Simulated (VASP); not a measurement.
VASP runs on HfS$_{2}$ (space group P-3m1) share one base input (HSE06 screened hybrid, plane waves, VASP's PBE PAW potentials (set 64)) and change the settings named in each case.

### POSCAR
```
HfS2
3.666230
  1.0000000000   0.0000000000   0.0000000000
 -0.5000000000   0.8660253176   0.0000000000
  0.0000000000   0.0000000000   1.6637706854
Hf S
1 2
direct
  0.0000000000   0.0000000000   0.0000000000
  0.6666670000   0.3333330000   0.7639500000
  0.3333330000   0.6666670000   0.2360500000
```

### KPOINTS
```
Automatic mesh
0
Gamma
7 7 4
0 0 0
```

### INCAR
```
ENCUT = 300   # plane-wave cut-off (eV)
ISYM = 3
ISIF = 2   # forces and stress, cell fixed
SIGMA = 0.01   # width (eV)
LCHARG = .FALSE.
ISMEAR = 0   # Gaussian
GGA = PE
LMAXMIX = 6   # l cut-off of mixed one-centre charges
LASPH = .TRUE.   # aspherical one-centre terms
HFSCREEN = 0.2
LHFCALC = .TRUE.
PRECFOCK = Fast
PREC = Accurate
LWAVE = .FALSE.
EDIFF = 1E-6   # SCF stop (eV)
NELM = 100   # most electronic steps
SYSTEM = HfS2
LREAL = .FALSE.   # projection in real space or not
ALGO = Normal   # blocked Davidson
AEXX = 0.25
```

POTCAR, in this order: Hf_pv S (PBE.64 set). Program: vasp_std.

### Question
The input is changed, and against the base run the energy per atom (σ→0) goes up by 0.006 eV/atom; the pressure increases by 0.11 GPa. Name the change that produced these shifts.
(A) AEXX removed, HFSCREEN removed, ISYM removed, LHFCALC removed, PRECFOCK removed
(B) KPOINTS 5×5×3 Γ-centred mesh
(C) ENCUT = 210
(D) EDIFF = 1E-10

### Answer
B, KPOINTS 5×5×3 Γ-centred mesh

At this cut-off the stress carries a Pulay error, which pulls relaxed volumes low.

The structure comes from a computed database's HfS2 entry; how it stands against other phases isn't given here. The cell was not relaxed at this level.
